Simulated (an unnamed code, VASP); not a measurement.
# W (S5(210) boundary in bcc W) in two plane-wave programs

Aim: how closely do two programs agree when they are given the same cell, functional and k mesh? Of the first pair: The structure shown is the start of the unnamed-code relaxation below; VASP solves that cell, so the two are compared at the walk's first step.

Program: the unnamed code. Level of theory: plane waves, with VASP 6.6.1 beside it; PBE. Results are calculated unless marked as measured.

## (1) Starting point

The cell holds 27 atoms: 27 W. Cell: a = 7.077 Å, b = 3.165 Å, c = 30.107 Å, α = 90.0°, β = 90.0°, γ = 90.0°. It derives from W. As first built, before any earlier steps moved the atoms or strained the cell (in the runner's words): plane [2, 1, 0]; removed 2; opened 0. Vacuum lies along c.

## (2) the unnamed code: relaxation, PBE

The unnamed code runs on its PAW soft_1 files.

The two programs are compared at the cell with which this relaxation starts, whose forces are those of its first step.

input.yaml

```yaml
crystal:
  lattice:
    - [7.0767079352, 0.0, 0.0]
    - [0.0, 3.1648, 0.0]
    - [0.0, 0.0, 30.1071114245]
  atoms:
    - { symbol: W, position: [0.3999999999, 0.0, 0.1660737202] }
    - { symbol: W, position: [0.6999999999, 0.5, 0.1895788245] }
    - { symbol: W, position: [0.9999999999, 0.0, 0.2130839288] }
    - { symbol: W, position: [0.2999999999, 0.5, 0.2365890331] }
    - { symbol: W, position: [0.6, 0.0, 0.2600941373] }
    - { symbol: W, position: [0.9, 0.5, 0.2835992416] }
    - { symbol: W, position: [0.2, 0.0, 0.3071043459] }
    - { symbol: W, position: [0.5, 0.5, 0.3306094502] }
    - { symbol: W, position: [0.8, 0.0, 0.3541145545] }
    - { symbol: W, position: [0.1, 0.5, 0.3776196587] }
    - { symbol: W, position: [0.4, 0.0, 0.401124763] }
    - { symbol: W, position: [0.7, 0.5, 0.4246298673] }
    - { symbol: W, position: [0.0, 0.0, 0.4481349716] }
    - { symbol: W, position: [0.4, 0.0, 0.4951451801] }
    - { symbol: W, position: [0.1, 0.5, 0.5186502844] }
    - { symbol: W, position: [0.8, 0.0, 0.5421553887] }
    - { symbol: W, position: [0.5, 0.5, 0.5656604929] }
    - { symbol: W, position: [0.2, 0.0, 0.5891655972] }
    - { symbol: W, position: [0.9, 0.5, 0.6126707015] }
    - { symbol: W, position: [0.6, 0.0, 0.6361758058] }
    - { symbol: W, position: [0.2999999999, 0.5, 0.6596809101] }
    - { symbol: W, position: [0.9999999999, 0.0, 0.6831860143] }
    - { symbol: W, position: [0.6999999999, 0.5, 0.7066911186] }
    - { symbol: W, position: [0.3999999999, 0.0, 0.7301962229] }
    - { symbol: W, position: [0.0999999999, 0.5, 0.7537013272] }
    - { symbol: W, position: [0.7999999999, 0.0, 0.7772064314] }
    - { symbol: W, position: [0.4999999999, 0.5, 0.8007115357] }
kpoints:
  mp_grid: { grid: [4, 7, 1] }
hamiltonian:
  xc: pbe
  pseudopotentials: { kind: paw, paw: { folder: soft_1 } }
scf:
  occupations: { method: fermi_dirac, width: 0.1 }
relax:
  f_tol: 0.03
  max_steps: 80
  constraints: [{ sites: [0, 1, 2, 3, 4] }]
```

Launch:

```sh
$ dft run input.yaml --threads 8 --pin off --max-ram 15360MiB --backend cpu --events-out ev --progress --plain --runs-dir out
```

Numbers of over 12 decimals in the logs are rounded to 6 here.

The log of the run:

```text
Engine: dft, x86_64-unknown-linux-gnu
Pseudopotentials: kind: paw
Pseudopotential: W, paw, valence charge 14, recommended cutoff 420 eV (normal), soft_1/W.paw
Functional definition: PBE
  parameter kappa = 0.804
  parameter beta = 0.066725
  exchange = pbe_x(kappa = kappa, mu = beta*pi^2/3)
  correlation = pbe_c(beta = beta)
Crystal: 27 atoms, lattice volume = 674.290 Å³
Basis set: ecut = 420 eV, 13145 PW (Γ), exchange–correlation on 96×48×432 points (8 copies of the dense FFT grid, shifted against one another)
Bands: 227, of which v1, the nominal top of the filled ones, is band 189 counted from 1 (188 counted from 0)
Symmetry: 2 space group operations
Space group: Pm (ITA 6), of the structure as read, at distance tolerance 8.8e-5 Å
k-points: 12 of 28 (time reversal used)
Non-local potential: W, projectors of the file, l = 0: 3, l = 1: 2, l = 2: 2, l = 3: 1
PAW form: soft (Blöchl's): semilocal exchange-correlation on the pseudo side does not see the compensation charge
PAW one-centre angular grid: W, 590 points (default); XC on 64 Gauss nodes
Initial density: superposition of atomic densities (neutral atoms: chi_scale 0, normalization atom)
Initial wavefunctions: pseudopotential atomic-orbital guess
Functional: x = pbe(κ = 0.804, μ = 0.219515), c = pbe(β = 0.066725)
SCF iter   1: F=—  HF=-280416.311229 eV  |F-HF|=—  |Δ(HF+E_count)|=         —  Δρ=5.69e-2  dr2=2.12e2  ethr=3.10e-3  ⟨swp⟩=8.2  Hψ=11956  notcnv=0
preconditioner: auto → LDOS  [metal: Δε(μ)=0.005 eV  Ē_g=4.997 eV  σ=0.100 eV  W_gap=0.01  n_scr=176 (ndim 8)  ℏωp=18.2 eV  f_vac=0.282  D(μ)=20.98/eV (n_scr^D=156)  β→1.0]
SCF iter   2: F=—  HF=-280409.836186 eV  |F-HF|=—  |Δ(HF+E_count)|=    6.48e0  Δρ=4.03e-2  dr2=1.24e2  ethr=3.10e-3  ⟨swp⟩=4.2  Hψ=7143  notcnv=0  defer=4
SCF iter   3: F=—  HF=-280405.151645 eV  |F-HF|=—  |Δ(HF+E_count)|=    4.68e0  Δρ=8.51e-3  dr2=2.01e0  ethr=3.10e-3  ⟨swp⟩=3.8  Hψ=5893  notcnv=0  defer=6
SCF iter   4: F=—  HF=-280404.870550 eV  |F-HF|=—  |Δ(HF+E_count)|=   2.81e-1  Δρ=2.64e-3  dr2=8.44e-2  ethr=5.32e-4  ⟨swp⟩=3.0  Hψ=4355  notcnv=0  defer=6
SCF iter   5: F=—  HF=-280404.866005 eV  |F-HF|=—  |Δ(HF+E_count)|=   4.54e-3  Δρ=1.19e-3  dr2=5.65e-2  ethr=2.23e-5  ⟨swp⟩=3.0  Hψ=5239  notcnv=0  defer=6
SCF iter   6: F=—  HF=-280404.862750 eV  |F-HF|=—  |Δ(HF+E_count)|=   3.25e-3  Δρ=4.44e-4  dr2=9.00e-3  ethr=1.49e-5  ⟨swp⟩=2.0  Hψ=3472  notcnv=0  defer=6
SCF iter   7: F=—  HF=-280404.863837 eV  |F-HF|=—  |Δ(HF+E_count)|=   1.09e-3  Δρ=1.27e-4  dr2=3.62e-4  ethr=2.38e-6  ⟨swp⟩=2.0  Hψ=3390  notcnv=0  defer=6
SCF iter   8: F=—  HF=-280404.863876 eV  |F-HF|=—  |Δ(HF+E_count)|=   3.89e-5  Δρ=4.35e-5  dr2=3.16e-5  ethr=9.58e-8  ⟨swp⟩=2.8  Hψ=4046  notcnv=0  defer=6
SCF iter   9: F=-280404.863878 eV  HF=-280404.863882 eV  |F-HF|=3.53e-6  |Δ(HF+E_count)|=   6.11e-6  Δρ=1.42e-5  dr2=5.73e-6  ethr=5.95e-9  ⟨swp⟩=5.2  Hψ=8799  notcnv=0
SCF 1 converged in 9 iterations: F = -280404.863878 eV  dr2 = 5.73e-6
  greatest PAW one-centre occupation: 0.999 electrons in one spin orbital (limit 2), on the W atom at site 14 (counted from 0), in its partial waves of l = 0
relax step   1: F+E_penalty+E_count = -280404.86387818 eV  Δ(F+E_penalty+E_count) = +0.000e0 eV  max|allowed force component| = 1.820e0 eV/Å  Δτ_max = 0.0000 Å  (9 SCF iters, dr2 threshold 2.25e-5 eV, accepted)
[...]
relax step   8: F+E_penalty+E_count = -280405.83579212 eV  Δ(F+E_penalty+E_count) = -1.222e-3 eV  max|allowed force component| = 6.276e-2 eV/Å  Δτ_max = 0.0282 Å  (8 SCF iters, accepted)
[...]
relax step   9: F+E_penalty+E_count = -280405.83674315 eV  Δ(F+E_penalty+E_count) = -9.510e-4 eV  max|allowed force component| = 3.510e-2 eV/Å  Δτ_max = 0.0215 Å  (7 SCF iters, accepted)
[...]
relax step  10: F+E_penalty+E_count = -280405.83708299 eV  Δ(F+E_penalty+E_count) = -3.398e-4 eV  max|allowed force component| = 2.270e-2 eV/Å  Δτ_max = 0.0281 Å  (8 SCF iters, accepted)
SCF converged after 8 iterations
Free energy (F): -280405.837083 eV
Harris-Foulkes:  -280405.837083 eV  (|F-HF|=5.65e-9)
Internal energy: -280405.222596 eV  (E = F + TS)
E sigma→0 (E₀):  -280405.529839 eV
Entropy (-TS):   -0.614487 eV (-22.759 meV/atom)
Fermi energy:    12.664245 eV
--- Per-component energies (eV) ---
  E_band       = -5875.477334
  E_kinetic    = 11350.685362
  E_local      = -352852.141054  (includes V_loc(G=0)·N_el)
  E_nonlocal   = -680.228851
  E_hartree    = 173454.055441
  E_xc         = -7205.596778
  E_vxc        = -6216.452196  (∫ρ·V_xc dr)
  E_paw        = -231600.432895  (= ΣΔE_a)
  E_vpaw       = -4385.456232  (= ΣTr[D̂ρ^β])
  E_aug_tail   = 0.004024  (compensation charges beyond the density's cutoff)
  E_ewald      = 127128.432156
  E_smearing   = -0.614487  (= −TS)
  E_closure    = -0.000000  (closes the sum)
  Σ components = -280405.837083   (vs F -280405.837083, Δ=0.00e0)
--- Forces (eV/Å), atoms counted from 1 ---
  atom   1  W      0.74981619    -0.00000000     1.79082369
  atom   2  W     -0.91342266     0.00000000     0.10838908
  atom   3  W     -0.16232838     0.00000000    -0.33218952
  atom   4  W      0.15580701    -0.00000000    -1.25203658
  atom   5  W      0.17110458    -0.00000000    -0.32518812
  atom   6  W     -0.00272306     0.00000000     0.00577678
  atom   7  W      0.00860295    -0.00000000    -0.00245276
  atom   8  W      0.00572597    -0.00000000     0.00028792
  atom   9  W     -0.00442732     0.00000000     0.00911191
  atom  10  W      0.00641748    -0.00000000     0.00207036
  atom  11  W     -0.00180581     0.00000000    -0.00143361
  atom  12  W     -0.00462008    -0.00000000     0.00886326
  atom  13  W     -0.00977655     0.00000000    -0.00239958
  atom  14  W      0.00678230     0.00000000    -0.00266938
  atom  15  W      0.00956296     0.00000000    -0.01742476
  atom  16  W     -0.00117094    -0.00000000     0.01305416
  atom  17  W     -0.02270105     0.00000000    -0.00634294
  atom  18  W     -0.00788173    -0.00000000    -0.00356471
  atom  19  W      0.00678640    -0.00000000     0.02253234
  atom  20  W     -0.00285742    -0.00000000    -0.01469244
  atom  21  W     -0.00286701     0.00000000    -0.00617298
  atom  22  W      0.01364063     0.00000000     0.01449893
  atom  23  W      0.00410476    -0.00000000    -0.01007474
  atom  24  W     -0.00161617     0.00000000     0.00637913
  atom  25  W      0.00329850    -0.00000000     0.00362805
  atom  26  W     -0.01025532     0.00000000    -0.00585249
  atom  27  W      0.00673770    -0.00000000    -0.00290992
  max |Σ_I F_I| component: 6.61e-5 eV/Å
--- Relaxed structure (10 steps of the walk, 10 accepted, 0 SCFs on fresh bases) ---
  F+E_penalty+E_count = -280405.83708299 eV   max|allowed force component| = 2.270e-2 eV/Å
  atoms:
    - { symbol: W, position: [0.3999999999, 0.0, 0.166074] }
    - { symbol: W, position: [0.6999999999, 0.500000, 0.189579] }
    - { symbol: W, position: [1.000000, 0.0, 0.213084] }
    - { symbol: W, position: [0.2999999999, 0.500000, 0.236589] }
    - { symbol: W, position: [0.6, 0.0, 0.2600941373] }
    - { symbol: W, position: [0.899421, 0.500000, 0.283062] }
    - { symbol: W, position: [0.201058, -2.626754176800145e-19, 0.306690] }
    - { symbol: W, position: [0.502057, 0.500000, 0.331722] }
    - { symbol: W, position: [0.797699, 5.712862125563954e-19, 0.356290] }
    - { symbol: W, position: [0.099338, 0.500000, 0.375480] }
    - { symbol: W, position: [0.405280, -1.3107531922152412e-18, 0.401972] }
    - { symbol: W, position: [0.700772, 0.500000, 0.433278] }
    - { symbol: W, position: [0.034710, -8.616938257696302e-18, 0.444675] }
    - { symbol: W, position: [0.391155, 2.1957444146098415e-18, 0.487309] }
    - { symbol: W, position: [0.067188, 0.500000, 0.513910] }
    - { symbol: W, position: [0.761105, 9.655889869328712e-18, 0.530709] }
    - { symbol: W, position: [0.467488, 0.500000, 0.558342] }
    - { symbol: W, position: [0.165801, 8.489937568841137e-18, 0.582849] }
    - { symbol: W, position: [0.863847, 0.500000, 0.604689] }
    - { symbol: W, position: [0.566305, 8.364964645709232e-18, 0.628509] }
    - { symbol: W, position: [0.266732, 0.500000, 0.653036] }
    - { symbol: W, position: [0.965978, 8.44602869278701e-18, 0.676685] }
    - { symbol: W, position: [0.666936, 0.500000, 0.699382] }
    - { symbol: W, position: [0.363595, 9.037605016243086e-18, 0.724386] }
    - { symbol: W, position: [0.060379, 0.500000, 0.747798] }
    - { symbol: W, position: [0.759999, 9.930414652960591e-18, 0.769378] }
    - { symbol: W, position: [0.473965, 0.500000, 0.788796] }
```

Wall time 6.4 min (8 threads of Intel Xeon at 2.50GHz (Skylake/Cascade Lake), shared host); peak memory 5.4 GiB.

The column dr2 measures how far the density is from self-consistency, as an energy; F and HF (Harris–Foulkes) agree once it is small.

(Part 1 of 2 ends here.)

[Lines on the potential files, build, host, timing and source positions are cut from VASP's logs without a mark.]

[Logs are printed without paths, hosts, clocks, repeated set-up lines and the standing remarks that a program may print on its own settings, such as how far it seeks lower states.]

[Hosts, paths, dates, database ids (printed as entryN), source tags and the programs' standing remarks are cut or masked in the printed files.]

[VASP runs that did not converge can be left out without a line of their own.]
